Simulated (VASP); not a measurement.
Output of a VASP run:

**OSZICAR**
```
...
DAV:   6    -0.281636595263E+02    0.82840E-05   -0.20439E-04  1528   0.663E-02    0.261E-02
DAV:   7    -0.281636619644E+02   -0.24381E-05   -0.13886E-05  1449   0.216E-02    0.982E-03
DAV:   8    -0.281636618148E+02    0.14960E-06   -0.35410E-06  1496   0.924E-03    0.191E-03
DAV:   9    -0.281636618533E+02   -0.38443E-07   -0.32316E-07  1154   0.326E-03
   4 F= -.28163662E+02 E0= -.28163662E+02  d E =-.278564E-01
       N       E                     dE             d eps       ncg     rms          rms(c)
DAV:   1    -0.282355357280E+02   -0.71874E-01   -0.37902E+00  1256   0.124E+01    0.162E+00
DAV:   2    -0.281877227983E+02    0.47813E-01   -0.32008E-01  1471   0.292E+00    0.922E-01
DAV:   3    -0.281756531134E+02    0.12070E-01   -0.57933E-02  1463   0.127E+00    0.366E-01
DAV:   4    -0.281716885399E+02    0.39646E-02   -0.17485E-02  1491   0.658E-01    0.172E-01
DAV:   5    -0.281715076939E+02    0.18085E-03   -0.14753E-03  1476   0.181E-01    0.411E-02
DAV:   6    -0.281715022423E+02    0.54516E-05   -0.14857E-04  1521   0.568E-02    0.221E-02
DAV:   7    -0.281715037418E+02   -0.14995E-05   -0.10699E-05  1457   0.189E-02    0.812E-03
DAV:   8    -0.281715036360E+02    0.10583E-06   -0.24245E-06  1504   0.779E-03    0.163E-03
DAV:   9    -0.281715036592E+02   -0.23165E-07   -0.21565E-07  1003   0.274E-03
   5 F= -.28171504E+02 E0= -.28171504E+02  d E =-.356982E-01
       N       E                     dE             d eps       ncg     rms          rms(c)
DAV:   1    -0.281716194336E+02   -0.11580E-03   -0.71413E-03  1240   0.539E-01    0.712E-02
DAV:   2    -0.281715290831E+02    0.90350E-04   -0.60507E-04  1471   0.128E-01    0.401E-02
DAV:   3    -0.281715062732E+02    0.22810E-04   -0.10649E-04  1453   0.547E-02    0.159E-02
DAV:   4    -0.281714987227E+02    0.75505E-05   -0.32115E-05  1469   0.283E-02    0.776E-03
DAV:   5    -0.281714981715E+02    0.55120E-06   -0.28095E-06  1350   0.791E-03    0.168E-03
DAV:   6    -0.281714981314E+02    0.40117E-07   -0.28120E-07  1076   0.274E-03
   6 F= -.28171498E+02 E0= -.28171498E+02  d E =-.356927E-01
       N       E                     dE             d eps       ncg     rms          rms(c)
DAV:   1    -0.281715012082E+02   -0.30367E-05   -0.76091E-03  1247   0.399E-01    0.706E-02
DAV:   2    -0.281715195201E+02   -0.18312E-04   -0.39147E-04  1444   0.790E-02    0.293E-02
DAV:   3    -0.281715164267E+02    0.30934E-05   -0.45125E-05  1503   0.340E-02    0.237E-02
DAV:   4    -0.281715133942E+02    0.30325E-05   -0.12888E-05  1536   0.170E-02    0.105E-02
DAV:   5    -0.281715130164E+02    0.37781E-06   -0.10702E-06  1278   0.540E-03    0.167E-03
DAV:   6    -0.281715130246E+02   -0.82064E-08   -0.16259E-07   858   0.221E-03
   7 F= -.28171513E+02 E0= -.28171513E+02  d E =-.148932E-04
       N       E                     dE             d eps       ncg     rms          rms(c)
DAV:   1    -0.281715249984E+02   -0.11982E-04   -0.13675E-03  1247   0.169E-01    0.300E-02
DAV:   2    -0.281715289054E+02   -0.39070E-05   -0.70102E-05  1444   0.334E-02    0.124E-02
DAV:   3    -0.281715289948E+02   -0.89439E-07   -0.79199E-06  1503   0.143E-02    0.999E-03
DAV:   4    -0.281715286562E+02    0.33857E-06   -0.22976E-06  1522   0.719E-03    0.440E-03
DAV:   5    -0.281715288462E+02   -0.18996E-06   -0.17843E-07   938   0.227E-03    0.689E-04
DAV:   6    -0.281715288090E+02    0.37231E-07   -0.32048E-08   711   0.101E-03
   8 F= -.28171529E+02 E0= -.28171529E+02  d E =-.306776E-04
```

OUTCAR:
```
------------------------ aborting loop because EDIFF is reached ----------------------------------------
  FORCE on cell =-STRESS in cart. coord.  units (eV):
  Direction    XX          YY          ZZ          XY          YZ          ZX
  --------------------------------------------------------------------------------------
  Total        2.5936727      2.5936737      2.6359243      0.0000000      0.0000000      0.0000000
  in kB       36.0198461     36.0198601     36.6066193      0.0000000      0.0000000      0.0000000
  external PRESSURE =      36.2154418 kB  Pullay stress =       0.0000000 kB
  volume of cell :      115.37
      direct lattice vectors                 reciprocal lattice vectors
     1.631781100 -2.826328323 -0.000000000     0.306413648 -0.176907968  0.000000000
     1.631781100  2.826328323  0.000000000     0.306413648  0.176907968  0.000000000
    -0.000000000  0.000000000 12.507467762    -0.000000000 -0.000000000  0.079952235
  FREE ENERGIE OF THE ION-ELECTRON SYSTEM (eV)
  ---------------------------------------------------
  free  energy   TOTEN  =       -28.1715288090 eV

  energy  without entropy=      -28.1715288090  energy(sigma->0) =      -28.17152881

 reached required accuracy - stopping structural energy minimisation
```
(Selected blocks of OUTCAR.)

POSCAR:
```
MoSe2
1
    1.6167282312    -2.8002558552     0.0000000000
    1.6167282312     2.8002558552     0.0000000000
    0.0000000000     0.0000000000    12.7414591265
Mo Se
2 4
Direct
  0.3333330000   0.6666670000   0.2500000000
  0.6666670000   0.3333330000   0.7500000000
  0.3333330000   0.6666670000   0.8790214794
  0.6666670000   0.3333330000   0.3790214794
  0.6666670000   0.3333330000   0.1209785206
  0.3333330000   0.6666670000   0.6209785206
```

Q: Write an INCAR and KPOINTS that could have produced this output.

A: One answer among several that fit: the input of the run itself, optB86b-vdW, plane waves, VASP's PBE PAW potentials (set 64).

KPOINTS:
```
K-points
0
Gamma
8 8 2
```

INCAR:
```
LASPH = T   # aspherical one-centre terms
IBRION = 2
AGGAC = 0.0
SYSTEM = MoSe2
LCHARG = F
PREC = Accurate
NELM = 100   # most electronic steps
EDIFF = 1E-7   # SCF stop (eV)
LMAXMIX = 4   # l cut-off of mixed one-centre charges
SIGMA = 0.05
GGA = MK
LWAVE = F
PARAM1 = 0.1234
PARAM2 = 1.0
ISIF = 4   # ions and shape, fixed volume
NSW = 30   # most ionic steps
ENCUT = 520   # plane-wave cut-off (eV)
ALGO = Normal
LREAL = F   # projection in real space or not
EDIFFG = -0.01   # ionic stop
LUSE_VDW = T
ISMEAR = 0   # Gaussian
```

POTCAR, in this order: Mo_sv Se (PBE.64 set). Program: vasp_std.

The compound is MoSe2 in the 2H layered structure. This cell is one point of a volume scan, at 0.94 of the reference volume. Symmetry was kept, so distortions that lower it aren't found.
